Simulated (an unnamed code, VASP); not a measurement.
# MnTeSe (1T-MnSeTe bilayer, like faces together): VASP beside the unnamed code, part 2 of 2

Wanted: the spread between two codes on one cell, functional and k mesh. The structure shown is the start of the unnamed-code relaxation below; VASP solves that cell, so the two are compared at the walk's first step.

VASP 6.6.1 and the unnamed code.

So far: Starting point; the unnamed code: relaxation, PBE with D3(BJ); VASP: single point, PBE with D3(BJ), start cell.

### Step 3. VASP: single point, PBE with D3(BJ), start cell (continued)

Level of this step: PBE with D3(BJ), spin-polarised from a ferromagnetic start; plane waves and PAW (Te, Mn_pv, Se) (VASP).

Numbers of over 12 decimals in the logs are rounded to 6 here.

OUTCAR, selected parts (step 3):

```text
ion  position               nearest neighbor table
   1  0.667  0.333  0.408-   3 2.65   3 2.65   3 2.65
   2  0.000  0.000  0.592-   4 2.65   4 2.65   4 2.65
   3  0.000  0.000  0.442-   5 2.47   5 2.47   5 2.47   1 2.65   1 2.65   1 2.65
   4  0.333  0.667  0.558-   6 2.47   6 2.47   6 2.47   2 2.65   2 2.65   2 2.65
   5  0.333  0.667  0.468-   3 2.47   3 2.47   3 2.47
   6  0.667  0.333  0.532-   4 2.47   4 2.47   4 2.47

  LATTYP: Found a hexagonal cell.
 ALAT       =     3.6372770000
 C/A-ratio  =    13.4277689051

 Subroutine GETGRP returns: Found  6 space group operations
 (whereof  6 operations were pure point group operations)

The static configuration has the point symmetry C_3v.

 Found     19 irreducible k-points:

   k-points           NKPTS =     19   k-points in BZ     NKDIM =     19   number of bands    NBANDS=     38

   dimension x,y,z NGX =    24 NGY =   24 NGZ =  320
   dimension x,y,z NGXF=    48 NGYF=   48 NGZF=  640

   ENCUT  =  400.0 eV  29.40 Ry    5.42 a.u.   5.93  5.93 79.65*2*pi/ulx,y,z

   NELECT =      50.0000    total number of electrons

 k-points in reciprocal lattice and weights: Automatic mesh
   0.00000000  0.00000000  0.00000000       0.007
   0.08333333 -0.00000000  0.00000000       0.042
   0.16666667  0.00000000  0.00000000       0.042
   0.25000000 -0.00000000  0.00000000       0.042
   0.33333333  0.00000000  0.00000000       0.042
   0.41666667  0.00000000  0.00000000       0.042
   0.50000000 -0.00000000  0.00000000       0.021
   0.08333333  0.08333333  0.00000000       0.042
   0.16666667  0.08333333  0.00000000       0.083
[...]
0.33333333  0.25000000  0.00000000       0.083
   0.33333333  0.33333333  0.00000000       0.014

 dipolmoment           0.000000      0.000000      0.000083 electrons x Angstroem

 average (electrostatic) potential at core
       1 -96.5587       2 -96.5526       3 -77.2991       4 -77.2915       5 -60.4260
       6 -60.4170

 E-fermi :  -1.9151

 spin component 1
 k-point     1 :       0.0000    0.0000    0.0000
  band No.  band energies     occupation
    ...
     20      -4.6291      1.00000
     21      -4.2102      1.00000
     22      -4.2062      1.00000
     23      -3.6139      1.00000
     24      -2.1402      0.98904
     25      -1.6189      0.00267
     26      -1.6189      0.00267
     27      -1.4922      0.00021
     28      -1.4922      0.00021
     29       0.1196      0.00000
    ...

 k-point     2 :       0.0833   -0.0000    0.0000
  band No.  band energies     occupation
    ...
     21      -4.2035      1.00000
     22      -4.1971      1.00000
     23      -3.4691      1.00000
     24      -2.4275      0.99996
     25      -1.9417      0.62990
     26      -1.7305      0.02430
     27      -1.6848      0.00988
     28      -1.5917      0.00155
     29      -0.4224      0.00000
     30      -0.3688      0.00000
    ...

 k-point     3 :       0.1667    0.0000    0.0000
  band No.  band energies     occupation
    ...
     23      -3.1804      1.00000
     24      -3.0248      1.00000
     25      -2.7529      1.00000
     26      -2.0466      0.93276
     27      -2.0029      0.85262
     28      -1.8976      0.41337
     29      -1.3324      0.00001
     30      -1.1014      0.00000
     31      -0.1911      0.00000
     32      -0.0967      0.00000
    ...

 k-point     4 :       0.2500   -0.0000    0.0000
  band No.  band energies     occupation
    ...
     24      -3.4424      1.00000
     25      -3.0582      1.00000
     26      -2.7387      1.00000
     27      -2.5032      0.99999
     28      -2.3615      0.99987
     29      -1.8044      0.09836
     30      -1.1475      0.00000
     31      -0.3648      0.00000
     32      -0.2308      0.00000
     33       2.7969      0.00000
    ...

 k-point     5 :       0.3333    0.0000    0.0000
  band No.  band energies     occupation
    ...
     24      -3.8814      1.00000
     25      -3.4871      1.00000
     26      -3.1794      1.00000
     27      -3.0035      1.00000
     28      -2.8748      1.00000
     29      -1.4827      0.00018
     30      -1.0394      0.00000
     31      -0.4758      0.00000
     32      -0.3122      0.00000
     33       2.3672      0.00000
    ...

 k-point     6 :       0.4167    0.0000    0.0000
  band No.  band energies     occupation
    ...
     24      -4.1977      1.00000
     25      -3.7883      1.00000
     26      -3.5150      1.00000
     27      -3.4524      1.00000
     28      -3.3309      1.00000
     29      -1.1290      0.00000
     30      -0.9235      0.00000
     31      -0.5359      0.00000
     32      -0.3560      0.00000
     33       1.9075      0.00000
    ...

 Edisp (eV)   -1.84279

  Total       0.43539     0.43539     1.21317     0.00000     0.00000     0.00000
  in kB       1.24660     1.24660     3.47350     0.00000     0.00000     0.00000
  external pressure =        1.99 kB  Pullay stress =        0.00 kB

  energy-cutoff  :      400.00
  volume of cell :      559.58
      direct lattice vectors                 reciprocal lattice vectors
     3.637277000  0.000000000  0.000000000     0.274930944  0.158731425  0.000000000
    -1.818638000  3.149974000  0.000000000     0.000000000  0.317462938  0.000000000
     0.000000000  0.000000000 48.840515000     0.000000000  0.000000000  0.020474805

 POSITION                                       TOTAL-FORCE (eV/Angst)
 -----------------------------------------------------------------------------------
      1.81864      1.04999     19.95000        -0.000000     -0.000000     -0.460755
      0.00000      0.00000     28.89051         0.000000     -0.000000      0.458624
      0.00000      0.00000     21.56799         0.000000     -0.000000      0.306901
     -0.00000      2.09998     27.27253         0.000000      0.000000     -0.290809
     -0.00000      2.09998     22.87026        -0.000000     -0.000000      0.294749
      1.81864      1.04999     25.97026         0.000000     -0.000000     -0.308710
 -----------------------------------------------------------------------------------
    total drift:                                0.000709     -0.000164     -0.000235

  FREE ENERGIE OF THE ION-ELECTRON SYSTEM (eV)
  ---------------------------------------------------
  free  energy   TOTEN  =       -35.1418092636 eV

  energy  without entropy=      -35.1164747330  energy(sigma->0) =      -35.12914200

 vacuum level on the upper side and lower side of the slab         2.602         2.601

 total charge
# of ion       s       p       d       tot
------------------------------------------
    1        1.392   1.955   0.043   3.390
    2        1.392   1.955   0.043   3.390
    3        0.299   6.292   5.012  11.602
    4        0.299   6.292   5.011  11.602
    5        1.475   2.304   0.040   3.819
    6        1.476   2.306   0.039   3.821
--------------------------------------------------
tot          6.332  21.105  10.188  37.625

 magnetization (x)
# of ion       s       p       d       tot
------------------------------------------
    1        0.001  -0.109   0.002  -0.107
    2        0.001  -0.111   0.002  -0.108
    3        0.035   0.043   2.878   2.956
    4        0.035   0.043   2.897   2.975
    5        0.002  -0.075   0.006  -0.066
    6        0.003  -0.077   0.006  -0.068
--------------------------------------------------
tot          0.077  -0.286   5.790   5.581

[... 6 further parts left out ...]
```

The magnetic state follows from one typed start and may not be the lowest.

### Step 4. Differences

Known differences besides the potentials themselves: VASP starts from the moments at which the unnamed code ended; the unnamed code cuts the interaction across the vacuum, VASP repeats the sheet with a dipole correction (LDIPOL); the data sets hold 94 valence electrons in the unnamed code (on its default PAW (the set named soft_2) files) and 50 in VASP; the cutoff is 420 eV in the unnamed code and 400 eV in VASP. Total energies have different zeros and are not compared.

Forces (eV/Å; atoms numbered as in POSCAR):

| atom | unnamed code x, y, z | VASP x, y, z |
| --- | --- | --- |
| Te1 | 0.000, 0.000, -0.451 | 0.000, 0.000, -0.461 |
| Te2 | 0.000, 0.000, 0.448 | 0.000, 0.000, 0.459 |
| Mn3 | 0.000, 0.000, 0.308 | 0.000, 0.000, 0.307 |
| Mn4 | 0.000, 0.000, -0.291 | 0.000, 0.000, -0.291 |
| Se5 | 0.000, 0.000, 0.280 | 0.000, 0.000, 0.295 |
| Se6 | 0.000, 0.000, -0.294 | 0.000, 0.000, -0.309 |

The forces differ by 6.0 meV/Å r.m.s., which is 2.9 % of the r.m.s. force of 0.209 eV/Å (both taken over all components). Moments aren't recorded for both runs of this pair, so they may hold unlike magnetic states. Where the cell holds vacuum, a pressure given here is an average over it and none of the material.

### Step 5. Outcome

```json
{"r.m.s. force difference (single point, PBE with D3(BJ), start cell)": "2.9 % of the r.m.s. force"}
```

In words: The r.m.s. force difference is 2.9 % of the r.m.s. force (single point, PBE with D3(BJ), start cell), at about the 3 % picked in this series as the mark of a large difference. The data sets hold unlike numbers of valence electrons (94 in the unnamed code and 50 in VASP), so part of the differences may come from the potentials. Such differences can come from data sets, numerical settings and the points named under the comparisons, not from the functional's error against experiment.

Run times and hardware (MnTeSe, 6 atoms, k-mesh 12×12×1), on shared hosts:

| program | run | level | cutoff | hardware | wall time |
| --- | --- | --- | --- | --- | --- |
| VASP | SCF | PBE+D3(BJ), spin-polarised | 400 eV | 2 MPI ranks of Intel Xeon Platinum 8375C at 2.90GHz (Ice Lake) | not given |
| unnamed code | cell relaxation | PBE-D3(BJ), spin-polarised | 420 eV | 4 threads of Intel Xeon Platinum 8488C (Sapphire Rapids) | 6 min |

[Lines on the potential files, build, host, timing and source positions are cut from VASP's logs without a mark.]

[Logs are printed without paths, hosts, clocks, repeated set-up lines and the standing remarks that a program may print on its own settings, such as how far it seeks lower states.]

[Hosts, paths, dates, database ids (printed as entryN), source tags and the programs' standing remarks are cut or masked in the printed files.]

[VASP runs that did not converge can be left out without a line of their own.]
